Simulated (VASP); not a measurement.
Energy against volume of NbN (rock salt). Method: TPSS meta-GGA, VASP's PBE PAW potentials (set 64) (plane waves; VASP). Numerical set-up: 520 eV cut-off, 14×14×14 Γ-centred mesh, first-order Methfessel-Paxton smearing of 0.10 eV, potentials Nb_sv N.

| V (Å³/atom) | E (eV/atom) |
|---|---|
| 10.135 | -15.56553 |
| 10.458 | -15.59881 |
| 10.781 | -15.60943 |
| 11.105 | -15.60074 |

Fit these four points and predict the energy of the run at 11.428 Å³/atom.

A cubic in V^(−2/3), the third-order Birch-Murnaghan form, passes through the four points with V0 = 10.79 Å³/atom and B0 = 317 GPa, and gives -15.5756 eV/atom there. The run gave -15.5756 eV/atom, +0.0 meV/atom from the fit; all five points give B0 = 317 GPa.

The compound is NbN in the rock salt structure, the cubic δ form, which competes with hexagonal ones. It was relaxed first.
